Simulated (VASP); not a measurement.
Cl at a quarter monolayer on a four-layer 2×2 slab of Mg (hcp) (0 0 0 1), all atoms relaxed. Calculation: PBE GGA, VASP's PBE PAW potentials (set 64) (plane waves; VASP 6.6.1). Numerical set-up: PREC = Normal, EDIFF = 1E-5, 400 eV cut-off, 5×5×1 Γ-centred mesh, first-order Methfessel-Paxton smearing of 0.10 eV, potentials Mg Cl.

Adsorption energies count from the clean slab and half a Cl2 molecule; negative means bound. No zero-point terms.

| starting site | adsorption energy (eV) | Mg neighbours at the end | shortest bond to Mg (Å) | height above the top layer (Å) | change of the top face's work function (eV) |
|---|---|---|---|---|---|
| hcp | -2.58 | 3 | 2.57 | 1.74 | +0.38 |
| bridge | ? | ? | ? | ? | ? |

What belongs in the gaps?

- bridge, adsorption energy (eV): -2.48
- bridge, Mg neighbours at the end: 2
- bridge, shortest bond to Mg (Å): 2.47
- bridge, height above the top layer (Å): 1.88
- bridge, change of the top face's work function (eV): +0.75

The chlorine atom stayed at the bridge because the sideways forces there nearly vanish. That doesn't make it a stable site: it may be a saddle point between neighbouring hollows, and no displaced start or vibrations were used to test it.

Runs of the series that failed, ran out of time, didn't relax or are held back are left out.
